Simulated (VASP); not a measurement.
The cell holds one KCl (rock salt) (110) slab, with vacuum along c, ions free to move until forces fall under 0.03 eV/Å, no reconstruction beyond this cell, dipole correction on. Ionisation potential and electron affinity count from the cell's own band edges, surface states included.

Data:

```xyz
16
Lattice="4.5122 0.0000 0.0000 0.0000 6.3813 0.0000 0.0000 0.0000 33.2665" Properties=species:S:1:pos:R:3 pbc="T T T"
K      0.0000     0.0000     8.8335
K      2.2561     3.1906    10.9070
K      0.0000     0.0000    13.2541
K      2.2561     3.1906    15.5009
K      0.0000     0.0000    17.7656
K      2.2561     3.1906    20.0125
K      0.0000     0.0000    22.3595
K      2.2561     3.1906    24.4330
Cl     2.2561     0.0000    10.9327
Cl     0.0000     3.1906     8.7702
Cl     2.2561     0.0000    15.4972
Cl     0.0000     3.1906    13.2586
Cl     2.2561     0.0000    20.0079
Cl     0.0000     3.1906    17.7694
Cl     2.2561     0.0000    24.4963
Cl     0.0000     3.1906    22.3338
```

Method: PBE GGA, VASP's PBE PAW potentials (set 64) (plane waves; VASP 6.6.1). Run with 400 eV cut-off, 5×3×1 Γ-centred mesh, Gaussian smearing of 0.050 eV, potentials K_sv Cl.

Slab and bulk use different k-meshes, so the surface energy is good to a few per cent at best.

Question: Predict its surface energy, ionisation potential, electron affinity, band gap (on the k-mesh).

Answer: 
```json
{
  "surface_energy": "0.25 J/m²",
  "ionisation_potential": "5.76 eV",
  "electron_affinity": "1.41 eV",
  "band gap (on the k-mesh)": "4.35 eV"
}
```

The cell is a thin slab with vacuum, built from KCl (rock salt): (110) face.
